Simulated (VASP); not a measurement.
Level of theory: optB86b-vdW, VASP's PBE PAW potentials (set 64) (plane waves; VASP).

Input for VASP

POSCAR:
```
NbN
2.2016280
  0.0000000000   1.0000001942   1.0000001942
  1.0000001942   0.0000000000   1.0000001942
  1.0000001942   1.0000001942   0.0000000000
Nb N
1 1
Direct
  0.0000000000   0.0000000000   0.0000000000
  0.5000000000   0.5000000000   0.5000000000
```

**KPOINTS**
```
Automatic mesh
0
Gamma
16 16 16
0 0 0
```

### INCAR
```
# general
SYSTEM  =NbN
PREC    =Accurate
ENCUT   =520
LREAL   =.FALSE.
LASPH   =.TRUE.   # aspherical one-centre terms

# electronic loop
EDIFF   =1E-7   # SCF stop (eV)
NELM    =100   # most electronic steps
ALGO    =Normal
LMAXMIX =4

# smearing
ISMEAR  =-5   # tetrahedra, Bloechl

# functional
GGA     =MK
LUSE_VDW=.TRUE.
AGGAC   =0.0
PARAM1  =0.1234
PARAM2  =1.0

# ions
ISIF    =2   # forces and stress, cell fixed

# output
LWAVE   =.FALSE.
LCHARG  =.TRUE.
LORBIT  =11   # lm-projected
NEDOS   =601   # DOS grid
```

POTCAR, in this order: Nb_sv N (PBE.64 set). Program: vasp_std.

Output

File OSZICAR:
```
       N       E                     dE             d eps       ncg     rms          rms(c)
DAV:   1     0.179490870027E+03    0.17949E+03   -0.10475E+04  3770   0.146E+03
DAV:   2    -0.950624587614E+01   -0.18900E+03   -0.18288E+03  4411   0.506E+02
DAV:   3    -0.196672349922E+02   -0.10161E+02   -0.99111E+01  5155   0.102E+02
DAV:   4    -0.202925657049E+02   -0.62533E+00   -0.62318E+00  5842   0.253E+01
DAV:   5    -0.203124512957E+02   -0.19886E-01   -0.19861E-01  5307   0.355E+00    0.128E+01
DAV:   6    -0.170082116882E+02    0.33042E+01   -0.16018E+01  6078   0.384E+01    0.464E+00
DAV:   7    -0.168537278478E+02    0.15448E+00   -0.87427E-01  5554   0.105E+01    0.275E+00
DAV:   8    -0.168412246536E+02    0.12503E-01   -0.18447E-01  5186   0.465E+00    0.880E-01
DAV:   9    -0.168370772669E+02    0.41474E-02   -0.35374E-02  5209   0.196E+00    0.446E-01
DAV:  10    -0.168372529267E+02   -0.17566E-03   -0.21116E-03  5583   0.591E-01    0.165E-01
DAV:  11    -0.168371532175E+02    0.99709E-04   -0.72587E-04  4846   0.268E-01    0.393E-02
DAV:  12    -0.168371504241E+02    0.27934E-05   -0.43602E-05  4969   0.797E-02    0.742E-03
DAV:  13    -0.168371505207E+02   -0.96553E-07   -0.29597E-06  6068   0.228E-02    0.651E-03
DAV:  14    -0.168371509121E+02   -0.39142E-06   -0.23591E-07  3532   0.698E-03    0.147E-03
DAV:  15    -0.168371508013E+02    0.11073E-06   -0.49737E-08  2450   0.359E-03    0.471E-04
DAV:  16    -0.168371507830E+02    0.18295E-07   -0.69647E-09  2210   0.128E-03
   1 F= -.16837151E+02 E0= -.16837151E+02  d E =0.000000E+00
```

OUTCAR:
```
------------------------ aborting loop because EDIFF is reached ----------------------------------------
  FORCE on cell =-STRESS in cart. coord.  units (eV):
  Direction    XX          YY          ZZ          XY          YZ          ZX
  --------------------------------------------------------------------------------------
  Total        0.0084095      0.0084095      0.0084095     -0.0000000     -0.0000000     -0.0000000
  in kB        0.6312743      0.6312743      0.6312743     -0.0000000     -0.0000000     -0.0000000
  external PRESSURE =       0.6312743 kB  Pullay stress =       0.0000000 kB
  volume of cell :       21.34
      direct lattice vectors                 reciprocal lattice vectors
     0.000000000  2.201628428  2.201628428    -0.227104626  0.227104626  0.227104626
     2.201628428  0.000000000  2.201628428     0.227104626 -0.227104626  0.227104626
     2.201628428  2.201628428  0.000000000     0.227104626  0.227104626 -0.227104626
  FREE ENERGIE OF THE ION-ELECTRON SYSTEM (eV)
  ---------------------------------------------------
  free  energy   TOTEN  =       -16.8371507830 eV

  energy  without entropy=      -16.8371507830  energy(sigma->0) =      -16.83715078

 total charge

# of ion       s       p       d       tot
------------------------------------------
    1        2.148   6.053   2.444  10.646
    2        1.237   2.517   0.000   3.755
--------------------------------------------------
tot          3.386   8.571   2.444  14.400
```
(Selected blocks of OUTCAR.)

OUTCAR:
```
 val. band max:       13.9017438794   @ k =   0.3125   0.0000   0.0000

 cond. band min:      13.6806941865   @ k =   0.0000   0.0000   0.0000


 Fermi energy:        13.7921875454

 k-point     1 :       0.0000    0.0000    0.0000
  band No.  band energies     occupation
      1     -42.5690      2.00000
      2     -18.2497      2.00000
      3     -18.2497      2.00000
      4     -18.2497      2.00000
      5      -3.7098      2.00000
      6      10.4936      2.00000
      7      10.4936      2.00000
      8      10.4936      2.00000
      9      11.8094      2.00000
     10      11.8094      2.00000
     11      11.8094      2.00000
     12      13.6807      0.97306
     13      13.6807      0.16418

 k-point     2 :       0.0625    0.0000    0.0000
  band No.  band energies     occupation
      1     -42.5641      2.00000
      2     -18.2923      2.00000
      3     -18.2532      2.00000
      4     -18.2532      2.00000
      5      -3.6253      2.00000
      6      10.0212      2.00000
      7      10.1320      2.00000
      8      10.1320      2.00000
      9      11.9577      2.00000
     10      11.9577      2.00000
     11      12.0686      2.00000
     12      14.0814     -0.08622
     13      14.0814      0.00149

 k-point     3 :       0.1250    0.0000    0.0000
  band No.  band energies     occupation
      1     -42.5499      2.00000
      2     -18.4119      2.00000
      3     -18.2633      2.00000
      4     -18.2633      2.00000
      5      -3.3825      2.00000
      6       9.0939      2.00000
      7       9.4213      2.00000
      8       9.4213      2.00000
      9      12.2826      2.00000
     10      12.2826      2.00000
     11      12.4600      2.00000
     12      15.0175      0.00000
     13      15.0175      0.00000

 k-point     4 :       0.1875    0.0000    0.0000
  band No.  band energies     occupation
      1     -42.5286      2.00000
      2     -18.5863      2.00000
      3     -18.2781      2.00000
...
```

For a metal the tetrahedron method with Blöchl corrections gives inexact stress and forces.

The compound is NbN in the rock salt structure, the cubic δ form, which competes with hexagonal ones. It was relaxed first. VASP warned that the highest band is occupied, so more bands are needed.
